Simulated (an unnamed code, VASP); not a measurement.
# As in two plane-wave programs, part 2 of 2

One calculation is typed for both programs; each brings its own data sets. How far apart do they land? Of the first pair: The structure shown is the start of the unnamed-code relaxation below; VASP solves that cell, so the two are compared at the walk's first step.

VASP 6.6.1 and the unnamed code.

So far. Step 3 (VASP: single point, PBE, start cell, pair 1): The run ends at a pressure of -0.63 GPa, with forces up to 0.036 eV/Å. Step 7 (VASP: single point, PBE, relaxed atoms in a fixed cell …): The run ends at a pressure of -0.59 GPa, with forces up to 0.064 eV/Å.

### Step 9. The unnamed code: relaxation, PBE

Level of this step: the unnamed code beside VASP: Kohn-Sham DFT, plane waves, PBE (unnamed code).

This run makes the geometry at which the two programs are then compared.

The structure compared here is the end of the unnamed-code relaxation.

The input, input.yaml:

```yaml
crystal:
  lattice:
    - [3.6423011274, 0.0, 0.0]
    - [-1.8211505637, 3.1230943609, 0.0]
    - [0.0, 0.0, 26.58]
  atoms:
    - { symbol: As, position: [0.3333333333, 0.6666666667, 0.402383496] }
    - { symbol: As, position: [0.6666666667, 0.3333333333, 0.3500619517] }
  periodic: [true, true, false]
kpoints:
  mp_grid: { grid: [9, 9, 1] }
hamiltonian:
  xc: pbe
  pseudopotentials: { kind: paw, paw: { folder: soft_1 } }
scf:
  occupations: { method: fixed }
output:
  forces: true
  stress: true
  eigenvalues: true
relax:
  adjacent_minimum: "off"
  f_tol: 0.001
  max_steps: 60
```

Command:

```
$ dft run input.yaml --threads 4 --pin off --max-ram 16384MiB --backend cpu --events-out ev --progress --plain --runs-dir out
```

Numbers of over 12 decimals in the logs are rounded to 6 here.

Output:

```text
[...]
Crystal: 2 atoms, lattice volume = 302.354 Å³
Basis set: ecut = 420 eV, 5829 PW (Γ), exchange–correlation on 50×50×360 points (8 copies of the dense FFT grid, shifted against one another)
Bands: 19, of which v1, the nominal top of the filled ones, is band 15 counted from 1 (14 counted from 0)
Symmetry: 4 space group operations
[...]
° read free of the cell's end (the report's vacuum.weakly_bound_levels)
--- Relaxed structure (4 steps of the walk, 4 accepted, 0 SCFs on fresh bases) ---
  F+E_penalty+E_count = -9712.27808670 eV   max|allowed force component| = 3.158e-4 eV/Å
  cell:  # Å, volume = 302.3541 Å³
    - [3.6423011274, 0.0, 0.0]
    - [-1.8211505637, 3.1230943609, 0.0]
    - [0.0, 0.0, 26.58]
  atoms:
    - { symbol: As, position: [0.333006, 0.666012, 0.402293] }
    - { symbol: As, position: [0.666994, 0.333988, 0.350153] }
[key lines of the parts left out:]
SCF converged after 3 iterations
Free energy (F): -9712.278087 eV
Fermi energy:    -5.387264 eV
P = ½ c Tr σ = -0.2982 N/m
```

Wall time 6.2 s (4 threads of Intel Xeon Platinum 8488C (Sapphire Rapids), shared host); peak memory 0.64 GiB.

### Step 10. VASP: single point, PBE, relaxed atoms in a fixed cell, pair 3

The same cell, functional and mesh now go to VASP, with its own data sets.

The input, INCAR:

```
SYSTEM = As
PREC = Accurate
ENCUT = 400
EDIFF = 1E-06
NELM = 120
ISMEAR = 0
SIGMA = 0.01
LREAL = .FALSE.
ALGO = Normal
GGA = PE
NBANDS = 11
LORBIT = 11
LWAVE = .FALSE.
LCHARG = .FALSE.
ISIF = 2
LDIPOL = .TRUE.
IDIPOL = 3
DIPOL = 0.5 0.5 0.376
LVHAR = .TRUE.
LASPH = .TRUE.
GGA_COMPAT = .FALSE.
EFERMI = MIDGAP
NELMDL = -8
KPAR = 2
```

The input, POSCAR:

```
As
1.0
    3.6423011274      0.0000000000      0.0000000000
   -1.8211505637      3.1230943609      0.0000000000
    0.0000000000      0.0000000000     26.5800000000
As
2
Direct
    0.3330059418      0.6660118836      0.4022928199
    0.6669940582      0.3339881164      0.3501526278
```

The input, KPOINTS:

```
Automatic mesh
0
Gamma
9 9 1
0 0 0
```

PAW data sets: As (PBE family, release 64).

Command:

```
$ mpirun -np 2 vasp_std
```

Output:

```text
[... set-up lines as in an earlier step ...]
 entering main loop
       N       E                     dE             d eps       ncg     rms          rms(c)
DAV:   1     0.592138437867E+02    0.59214E+02   -0.25120E+03   550   0.474E+02
DAV:   2    -0.318991982544E+01   -0.62404E+02   -0.56066E+02   883   0.883E+01
DAV:   3    -0.933475361969E+01   -0.61448E+01   -0.61328E+01   839   0.377E+01
DAV:   4    -0.938870734826E+01   -0.53954E-01   -0.53921E-01   759   0.428E+00
[...]
DAV:  21    -0.932952377359E+01   -0.10557E-05   -0.14177E-08   560   0.303E-04    0.849E-05
DAV:  22    -0.932952500215E+01   -0.12286E-05   -0.35394E-08   598   0.394E-04    0.491E-05
DAV:  23    -0.932952513168E+01   -0.12953E-06   -0.15069E-09   483   0.980E-05
   1 F= -.93295251E+01 E0= -.93295251E+01  d E =0.000000E+00
```

From OUTCAR (step 10):

```text
  Total       -0.2929269     -0.0022526      0.1051992      0.0000000     -0.0010173      0.0000000
  in kB       -1.5522223     -0.0119364      0.5574514      0.0000000     -0.0053907      0.0000000
  external PRESSURE =      -0.3355691 kB  Pullay stress =       0.0000000 kB

 POSITION                                       TOTAL-FORCE (eV/Angst)
 -----------------------------------------------------------------------------------
      0.00000      2.08002     10.69294         0.000000     -0.000783      0.081035
      1.82115      1.04308      9.30706         0.000000      0.000783     -0.081035
 -----------------------------------------------------------------------------------
    total drift:                                0.000000      0.000000      0.000000

  FREE ENERGIE OF THE ION-ELECTRON SYSTEM (eV)
  ---------------------------------------------------
  free  energy   TOTEN  =        -9.3295251317 eV

  energy  without entropy=       -9.3295251317  energy(sigma->0) =       -9.32952513

[... 3 further parts left out ...]
[key lines of the parts left out:]
E-fermi :  -3.2116
```

The run ends at a pressure of -0.03 GPa, with forces up to 0.081 eV/Å.

### Step 11. Differences

What differs besides the data sets and the points named for the pairs above, as far as they apply: the data sets hold 30 valence electrons in the unnamed code (on its PAW soft_1 files) and 10 in VASP. Total energies have different zeros and are not compared.

The two programs side by side:

```tsv
quantity	unnamed code	VASP	difference
gap on the k mesh (eV)	1.591	1.594	-0.003
```

Forces (eV/Å; atoms numbered as in POSCAR):

```tsv
atom	unnamed code x, y, z	VASP x, y, z
As1	0.000, 0.000, 0.000	0.000, -0.001, 0.081
As2	0.000, 0.000, 0.000	0.000, 0.001, -0.081
```

The forces differ by 47 meV/Å r.m.s., where the r.m.s. force is 0.000 eV/Å in the unnamed code and 0.047 eV/Å in VASP: the atoms lie near their places of rest in the unnamed code, so a percentage would say little (all taken over all components). A gap on the mesh is an upper bound, since the band edges may lie between its points. Where the cell holds vacuum, a pressure given here is an average over it and none of the material.

### Step 12. What came out

- r.m.s. force difference (single point, PBE, start cell, pair 1): 36 meV/Å
- r.m.s. force difference (single point, PBE, relaxed atoms in a fixed cell, pair 2): 37 meV/Å
- difference in gap on the k mesh (single point, PBE, relaxed atoms in a fixed cell, pair 2): 0.042 eV
- r.m.s. force difference (single point, PBE, relaxed atoms in a fixed cell, pair 3): 47 meV/Å

**Reading.** The r.m.s. force difference is 47 meV/Å (single point, PBE, relaxed atoms in a fixed cell, pair 3), beyond the 12 meV/Å picked in this series as the mark of a large difference. The data sets hold unlike numbers of valence electrons (30 in the unnamed code and 10 in VASP), so part of the differences may come from the potentials. Single point, PBE, start cell, pair 1, VASP with the data sets As_d and a cutoff of 520 eV: r.m.s. force difference goes from 36 to 14 meV/Å. What causes the difference of the single point, PBE, relaxed atoms in a fixed cell, pair 2 pair stays open here. What causes the difference of the single point, PBE, relaxed atoms in a fixed cell, pair 3 pair stays open here. 13 further pairs of this series are not shown here. How closely two codes agree says nothing of how well the functional describes the real material.

[Lines on the potential files, build, host, timing and source positions are cut from VASP's logs without a mark.]

[Logs are printed without paths, hosts, clocks, repeated set-up lines and the standing remarks that a program may print on its own settings, such as how far it seeks lower states.]

[Hosts, paths, dates, database ids (printed as entryN), source tags and the programs' standing remarks are cut or masked in the printed files.]

[VASP runs that did not converge can be left out without a line of their own.]
